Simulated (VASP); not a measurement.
A convergence study with VASP on CdF2 (fluorite): one setting is varied, all else stays as given below, so the limit is that of these other settings. The cell's lengths are 1 % over those of the tabulated start and one atom is moved, so it is off equilibrium.

```
CELL_PARAMETERS angstrom
      0.00000     2.72195     2.72195
      2.72195     0.00000     2.72195
      2.72195     2.72195     0.00000
ATOMIC_POSITIONS crystal
  Cd 0.00000 0.00000 0.00000
  F  0.25000 0.25000 0.25000
  F  0.73887 0.76113 0.76113
```

All values below come from PBE GGA, VASP's PBE PAW potentials (set 64) (plane waves; VASP 6.6.1). The tightest run used: 1000 eV cut-off, 8×8×8 Γ-centred mesh, Gaussian smearing of 0.050 eV, potentials Cd F.

Gaps are read on the run's mesh, which can miss a band edge.

Question: The settings run are ENCUT = 250; ENCUT = 350; ENCUT = 450; ENCUT = 550; ENCUT = 650; ENCUT = 700; ENCUT = 750; ENCUT = 800; ENCUT = 850; ENCUT = 1000. From which on does the energy per atom stay within 0.001 eV/atom of the tightest run?

Answer: From ENCUT = 700 on: it is off by 0.0006 there and by no more than 0.001 in any finer run, while ENCUT = 650 is off by 0.0014.
```
setting       E (eV/atom)  pressure (GPa)  largest force (eV/Å)  gap on the mesh (eV)  plane waves  difference judged (eV/atom)
------------  -----------  --------------  --------------------  --------------------  -----------  ---------------------------
ENCUT = 250       -3.8045         -143.25                 0.370                 3.310          380                       0.1720
ENCUT = 350       -3.6445          -24.25                 0.250                 3.014          610                       0.0120
ENCUT = 450       -3.6310            0.30                 0.269                 2.963          893                       0.0015
ENCUT = 550       -3.6292            2.77                 0.268                 2.958         1243                       0.0032
ENCUT = 650       -3.6310            2.48                 0.267                 2.961         1540                       0.0014
ENCUT = 700       -3.6319            2.55                 0.267                 2.962         1719                       0.0006
ENCUT = 750       -3.6321            2.68                 0.267                 2.962         1895                       0.0003
ENCUT = 800       -3.6324            2.81                 0.267                 2.963         2120                       0.0000
ENCUT = 850       -3.6325            2.90                 0.267                 2.962         2281                       0.0000
ENCUT = 1000      -3.6325            2.96                 0.267                 2.962         2922                       0.0000
```

Left out are rungs that failed or repeat a setting and relaxations that didn't move; long series are thinned to 24 rows.

The compound is CdF2 in the fluorite structure. The cell was not relaxed at this level, it is distorted from the ideal structure.
